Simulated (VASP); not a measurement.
VASP runs on MnPt₃ (space group Pm-3m) share one base input (PBE GGA, plane waves, VASP's PBE PAW potentials (set 64)) and change the settings named in each case.

File POSCAR:
```
MnPt3
1.0
  3.9109600000   0.0000000000   0.0000000000
  0.0000000000   3.9109600000   0.0000000000
  0.0000000000   0.0000000000   3.9109600000
Mn Pt
1 3
Cart
  0.0000000000   0.0000000000   0.0000000000
  0.0000000000   1.9554800000   1.9554800000
  1.9554800000   0.0000000000   1.9554800000
  1.9554800000   1.9554800000   0.0000000000
```

File KPOINTS:
```
Automatic mesh
0
Gamma
7 7 7
0 0 0
```

**INCAR**
```
# general
SYSTEM  = MnPt3
PREC    = Accurate
ENCUT   = 400
LREAL   = .False.
LASPH   = .True.

# electronic loop
EDIFF   = 1E-6
NELM    = 100
ALGO    = Normal
LMAXMIX = 6

# smearing
ISMEAR  = 1
SIGMA   = 0.1

# functional
GGA     = PE

# spin
ISPIN   = 2

# ions
ISIF    = 2

# output
LWAVE   = .False.
LCHARG  = .False.
LORBIT  = 10
```

POTCAR, in this order: Mn_pv Pt (PBE.64 set). Program: vasp_std. The INCAR's line for the spin-polarised start is left out here.

```csv
change,E(σ→0) (eV/atom),pressure (GPa),moment (μB),−TS (eV)
base run,-7.1782,2.11,4.29,0.0004
"ISPIN = 1, the spin start removed",-6.7890,-8.22,-,-0.0079
MAGMOM = 0 0 0 0,-6.7890,-8.23,0.00,-0.0079
smaller parallel starting moments,-7.1782,2.12,4.29,0.0004
larger parallel starting moments,-7.1782,2.16,4.29,0.0004
two of the three Pt moments started antiparallel to Mn,-7.1782,2.11,4.29,0.0004
```
The base run started with all moments parallel. Antiparallel Mn moments, which need a larger cell, were not tried.

The structure comes from a computed database's MnPt3 entry (Pm-3m); how it stands against other phases isn't given here. The cell was not relaxed at this level.
